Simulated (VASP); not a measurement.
OSZICAR of a VASP run on Li3N (alpha):

**OSZICAR**
```
       N       E                     dE             d eps       ncg     rms          rms(c)
DAV:   1     0.549578483276E+02    0.54958E+02   -0.66597E+03   462   0.135E+03
DAV:   2    -0.116409873665E+02   -0.66599E+02   -0.62420E+02   622   0.247E+02
DAV:   3    -0.190700656013E+02   -0.74291E+01   -0.73973E+01   695   0.786E+01
DAV:   4    -0.200022250668E+02   -0.93216E+00   -0.93143E+00   746   0.215E+01
DAV:   5    -0.200165044350E+02   -0.14279E-01   -0.14278E-01   612   0.323E+00    0.999E+00
DAV:   6    -0.159960621392E+02    0.40204E+01   -0.26201E+01   535   0.238E+01    0.461E+00
DAV:   7    -0.158143027184E+02    0.18176E+00   -0.15577E+00   613   0.740E+00    0.228E+00
DAV:   8    -0.157376230446E+02    0.76680E-01   -0.41530E-01   541   0.536E+00    0.121E+00
DAV:   9    -0.157256030123E+02    0.12020E-01   -0.51269E-02   586   0.170E+00    0.339E-01
DAV:  10    -0.157265033428E+02   -0.90033E-03   -0.33953E-03   598   0.418E-01    0.762E-02
DAV:  11    -0.157264196145E+02    0.83728E-04   -0.13955E-03   604   0.188E-01    0.347E-02
DAV:  12    -0.157264199816E+02   -0.36709E-06   -0.17325E-04   584   0.804E-02    0.129E-02
DAV:  13    -0.157264164145E+02    0.35671E-05   -0.27968E-05   622   0.323E-02    0.139E-03
DAV:  14    -0.157264159642E+02    0.45029E-06   -0.88358E-07   399   0.926E-03
   1 F= -.15726416E+02 E0= -.15726416E+02  d E =-.349301E-22
```

Problem. Which electronic solver shows in the log?

Solution. It is blocked Davidson (ALGO = Normal, or the opening steps of other solvers). The INCAR had ALGO = Normal.

Problem. Can the final energy be trusted as converged?

Solution. The calculation finished and met its thresholds. It stopped with EDIFF = 1E-6, NELM = 100 (PW91 GGA, plane waves, VASP's PBE PAW potentials (set 64)).

The compound is Li3N in the alpha structure. The cell was not relaxed at this level. The run is one of a series of settings (GGA = 91 against the base run), some of them coarse on purpose.
